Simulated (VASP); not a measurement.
```cif
data_Ba4F8
_chemical_formula_sum 'Ba4 F8'
_space_group_name_H-M_alt 'Fm-3m'
_space_group_IT_number 225
_space_group_name_Hall '-F 4 2 3'
_cell_length_a 6.17634
_cell_length_b 6.17634
_cell_length_c 6.17634
_cell_angle_alpha 90.000
_cell_angle_beta 90.000
_cell_angle_gamma 90.000
loop_
_atom_site_label
_atom_site_type_symbol
_atom_site_symmetry_multiplicity
_atom_site_Wyckoff_symbol
_atom_site_fract_x
_atom_site_fract_y
_atom_site_fract_z
_atom_site_occupancy
Ba1 Ba 4 a 0.00000 0.00000 0.00000 1
F1 F 8 c 0.25000 0.25000 0.25000 1
```
(The calculation used a cell of 3 atoms; values per cell refer to that cell.)

The numbers are results of PBEsol GGA, VASP's PBE PAW potentials (set 64) (plane waves; VASP), not measurements. Run with 600 eV cut-off, 6×6×6 Γ-centred mesh, Gaussian smearing of 0.050 eV, potentials Ba_sv F.

Each relaxation starts from this cell; other phases were not tried.

### Question
The cell is relaxed at 10 GPa. What happens?

### Answer
The volume per atom goes from 19.63 to 17.39 Å³ (-11.4 %), and the cell becomes a = b = c = 5.932 Å, α = β = γ = 90.00°, space group Fm-3m. The gap on the mesh goes from 6.69 to 7.19 eV.

### Question
The cell is relaxed at 15 GPa. What happens?

### Answer
The volume per atom goes from 19.63 to 16.66 Å³ (-15.1 %), and the cell becomes a = b = c = 5.8477 Å, α = β = γ = 90.00°, space group Fm-3m. The gap on the mesh goes from 6.69 to 7.34 eV.

Failed runs are left out, and for metals the shear rows, which the mesh's noise covers.

The compound is BaF2 in the fluorite structure.
